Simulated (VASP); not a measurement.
OSZICAR of a VASP run on GeSe (space group Pnma):

OSZICAR:
```
       N       E                     dE             d eps       ncg     rms          rms(c)
DAV:   1     0.766331975005E+03    0.76633E+03   -0.32898E+04  3856   0.309E+03
DAV:   2     0.400589083080E+02   -0.72627E+03   -0.69802E+03  3072   0.899E+02
DAV:   3    -0.113324617497E+03   -0.15338E+03   -0.14802E+03  3640   0.215E+02
DAV:   4    -0.124200360499E+03   -0.10876E+02   -0.10771E+02  3640   0.663E+01
DAV:   5    -0.124514675179E+03   -0.31431E+00   -0.31382E+00  3592   0.117E+01    0.740E+00
DAV:   6    -0.121513259025E+03    0.30014E+01   -0.16916E+00  4088   0.102E+01    0.515E+00
DAV:   7    -0.112939507545E+03    0.85738E+01   -0.22298E+00  3440   0.576E+00    0.144E+00
DAV:   8    -0.114284559771E+03   -0.13451E+01   -0.12082E+00  3240   0.516E+00    0.535E-01
DAV:   9    -0.113491833544E+03    0.79273E+00   -0.35772E-01  3360   0.280E+00    0.366E-01
DAV:  10    -0.114183702071E+03   -0.69187E+00   -0.19751E-01  3224   0.188E+00    0.194E-01
DAV:  11    -0.114318062194E+03   -0.13436E+00   -0.58151E-02  3448   0.120E+00    0.141E-01
DAV:  12    -0.114316340807E+03    0.17214E-02   -0.10488E-02  3720   0.645E-01    0.106E-01
DAV:  13    -0.114321927307E+03   -0.55865E-02   -0.56691E-03  3392   0.404E-01    0.289E-02
DAV:  14    -0.114323637615E+03   -0.17103E-02   -0.70556E-04  3568   0.138E-01    0.265E-02
DAV:  15    -0.114323704882E+03   -0.67267E-04   -0.16170E-04  3440   0.736E-02    0.202E-02
DAV:  16    -0.114323819220E+03   -0.11434E-03   -0.13800E-04  3360   0.809E-02    0.560E-03
DAV:  17    -0.114323876892E+03   -0.57672E-04   -0.32203E-05  3424   0.320E-02    0.604E-03
DAV:  18    -0.114323859649E+03    0.17243E-04   -0.74297E-06  3408   0.141E-02    0.433E-03
DAV:  19    -0.114323873891E+03   -0.14242E-04   -0.41927E-06  2792   0.112E-02    0.131E-03
DAV:  20    -0.114323875476E+03   -0.15849E-05   -0.13820E-06  2856   0.885E-03    0.795E-04
DAV:  21    -0.114323875957E+03   -0.48144E-06   -0.55398E-07  2872   0.477E-03    0.528E-04
DAV:  22    -0.114323876072E+03   -0.11420E-06   -0.24247E-07  2568   0.255E-03    0.189E-04
DAV:  23    -0.114323876090E+03   -0.18514E-07   -0.12008E-08  1768   0.905E-04
   1 F= -.11432388E+03 E0= -.11432388E+03  d E =0.000000E+00
       N       E                     dE             ncg
       N       E                     dE             ncg
```

Which electronic solver shows in the log?

It is blocked Davidson (ALGO = Normal, or the opening steps of other solvers). The INCAR had ALGO = Normal.

Can the final energy be trusted as converged?

The run converged. It stopped with EDIFF = 1E-7, NELM = 100 (r2SCAN meta-GGA, plane waves, VASP's PBE PAW potentials (set 64)).

The structure comes from a computed database's GeSe entry (Pnma); how it stands against other phases isn't given here. It was relaxed first.
